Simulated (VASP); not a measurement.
Calculation: PBE GGA, VASP's PBE PAW potentials (set 64) (plane waves; VASP).

The input files of a VASP run:

POSCAR:
```
InP
1
   -0.0000000000     2.9998804333     2.9998804333
    2.9998804333     0.0000000000     2.9998804333
    2.9998804333     2.9998804333    -0.0000000000
In P
1 1
Direct
  0.0000000000   0.0000000000   0.0000000000
  0.2500000000   0.2500000000   0.2500000000
```

INCAR:
```
ALGO = Normal
EDIFF = 1E-6
EDIFFG = -0.01
ENCUT = 480
GGA = PE
IBRION = 2
ISIF = 3
ISMEAR = 0
LASPH = .TRUE.
LCHARG = .FALSE.
LMAXMIX = 4
LREAL = .FALSE.
LWAVE = .FALSE.
NELM = 100
NSW = 60
PREC = Accurate
SIGMA = 0.05
SYSTEM = InP
```

### KPOINTS
```
K-points
0
Gamma
  7 7 7
0 0 0
```

POTCAR, in this order: In P (PBE.64 set). Program: vasp_std.

The run wrote:

**OUTCAR**
```
 ion  position               nearest neighbor table
   1  0.000  0.000  0.000-   2 2.60   2 2.60   2 2.60   2 2.60
   2  0.250  0.250  0.250-   1 2.60   1 2.60   1 2.60   1 2.60
  LATTYP: Found a face centered cubic cell.
 ALAT       =     5.9997608666
 Subroutine PRICEL returns:
 Original cell was already a primitive cell.
 Subroutine GETGRP returns: Found 24 space group operations
The static configuration has the point symmetry T_d .
The dynamic configuration has the point symmetry T_d .
 Subroutine INISYM returns: Found 24 space group operations
 Subroutine IBZKPT returns following result:
 Found     20 irreducible k-points:

 Following reciprocal coordinates:
            Coordinates               Weight
  0.000000  0.000000  0.000000      1.000000
  0.142857  0.000000  0.000000      8.000000
  0.285714  0.000000  0.000000      8.000000
  0.428571  0.000000  0.000000      8.000000
  0.142857  0.142857  0.000000      6.000000
  0.285714  0.142857  0.000000     24.000000
  0.428571  0.142857  0.000000     24.000000
 -0.428571  0.142857  0.000000     24.000000
 -0.285714  0.142857  0.000000     24.000000
...
```

**OSZICAR**
```
       N       E                     dE             d eps       ncg     rms          rms(c)
DAV:   1     0.177086550436E+02    0.17709E+02   -0.30773E+03   320   0.744E+02
DAV:   2    -0.797155707109E+01   -0.25680E+02   -0.25176E+02   464   0.889E+01
DAV:   3    -0.874618007609E+01   -0.77462E+00   -0.77462E+00   384   0.203E+01
DAV:   4    -0.875120155817E+01   -0.50215E-02   -0.50215E-02   488   0.188E+00
DAV:   5    -0.875121352524E+01   -0.11967E-04   -0.11967E-04   400   0.708E-02    0.538E+00
DAV:   6    -0.838955865422E+01    0.36165E+00   -0.10456E+00   344   0.417E+00    0.318E+00
DAV:   7    -0.834294633287E+01    0.46612E-01   -0.23617E-01   440   0.223E+00    0.127E+00
DAV:   8    -0.833925247442E+01    0.36939E-02   -0.15686E-02   360   0.749E-01    0.226E-01
DAV:   9    -0.833949462091E+01   -0.24215E-03   -0.12332E-03   440   0.213E-01    0.129E-01
DAV:  10    -0.833973299166E+01   -0.23837E-03   -0.31961E-04   360   0.128E-01    0.147E-02
DAV:  11    -0.833974971654E+01   -0.16725E-04   -0.38212E-05   488   0.367E-02    0.166E-02
DAV:  12    -0.833975152334E+01   -0.18068E-05   -0.54846E-06   368   0.148E-02    0.942E-04
DAV:  13    -0.833975151173E+01    0.11601E-07   -0.13151E-07   272   0.259E-03
   1 F= -.83397515E+01 E0= -.83397515E+01  d E =-.833975E+01
```

OUTCAR:
```
------------------------ aborting loop because EDIFF is reached ----------------------------------------
  FORCE on cell =-STRESS in cart. coord.  units (eV):
  Direction    XX          YY          ZZ          XY          YZ          ZX
  --------------------------------------------------------------------------------------
  Total        0.0013451      0.0013451      0.0013451      0.0000000      0.0000000      0.0000000
  in kB        0.0399141      0.0399141      0.0399141      0.0000000      0.0000000      0.0000000
  external PRESSURE =       0.0399141 kB  Pullay stress =       0.0000000 kB
  volume of cell :       53.99
      direct lattice vectors                 reciprocal lattice vectors
     0.000000000  2.999880433  2.999880433    -0.166673310  0.166673310  0.166673310
     2.999880433  0.000000000  2.999880433     0.166673310 -0.166673310  0.166673310
     2.999880433  2.999880433  0.000000000     0.166673310  0.166673310 -0.166673310
  FREE ENERGIE OF THE ION-ELECTRON SYSTEM (eV)
  ---------------------------------------------------
  free  energy   TOTEN  =        -8.3397515117 eV

  energy  without entropy=       -8.3397515115  energy(sigma->0) =       -8.33975151

 reached required accuracy - stopping structural energy minimisation
```
(Selected blocks of OUTCAR.)

The compound is InP in the zinc blende structure. It was relaxed first, which changed the volume by +7 %. The start is the result of an earlier pass.
